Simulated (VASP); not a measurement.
# KBr: convergence, self-consistent run

KBr, molecule in box, 2 atoms in the cell. AM05; PAW potentials K_sv, Br (PBE set). VASP 6.6.1.

Wanted: energy within 1 meV/atom.

What the run is for: comparing ways to reach the ground state; Accuracy asked: standard.

POSCAR:
```
KBr
1.0
   12.0000000000      0.0000000000      0.0000000000
    0.0000000000     10.0000000000      0.0000000000
    0.0000000000      0.0000000000     11.0000000000
K Br
1 1
Direct
    0.6021041700      0.4591400000      0.5586681800
    0.4000625000      0.5450600000      0.4475136400
```

## Way to the ground state (with a PBE run first, the time holds both)

| Way to the ground state (with a PBE run first, the time holds both) | Energy less reference (meV/atom) | Time (s) |
|---|---|---|
| plain run (ALGO Normal) | no result | 301 |
| PBE orbitals, then all bands at once (ALGO All, ISEARCH 1) | 0.0 | 414 |
| PBE orbitals, then ALGO Normal | no result | 325 |
| ALGO Fast | no result | 313 |
| all bands at once from scratch | 0.0 | 158 |
| PBE orbitals, then damped steps (TIME 0.2) | no result | 362 |
| PBE orbitals, then damped steps (TIME 0.5) | no result | 325 |
| linear mixing | no result | 338 |

Chosen: all bands at once from scratch, the fastest of those that stay within half of the tolerance.

## The input

INCAR:
```
ALGO     = All            # electronic algorithm
EDIFF    = 1E-6           # SCF threshold, eV
EFERMI   = MIDGAP       
ENCUT    = 400            # plane-wave cutoff, eV
GGA      = AM             # functional
GGA_COMPAT= False        
ISEARCH  = 1            
ISIF     = 0              # what is computed and relaxed
ISMEAR   = 0              # smearing method
LASPH    = True           # aspherical terms in the spheres
LCHARG   = False          # write CHGCAR
LREAL    = False          # projectors in reciprocal space
LWAVE    = False          # write WAVECAR
NELM     = 100            # most SCF steps
NELMDL   = -8           
PREC     = Accurate       # precision mode
SIGMA    = 0.03           # smearing width, eV
```

KPOINTS:
```
k-points
0
Gamma
  1 1 1
```

Commands:
```
cat potpaw_PBE.64/K_sv/POTCAR potpaw_PBE.64/Br/POTCAR > POTCAR
mpirun -np 1 vasp_gam > vasp.out
```

Limits: AM05 has spurious low states in the vacuum, which this run leaves empty, so it isn't the lowest filling of the levels.

The chosen input took VASP 6.6.1 158 s on 1 core (Intel Xeon 6975P-C (Granite Rapids)), a shared host.
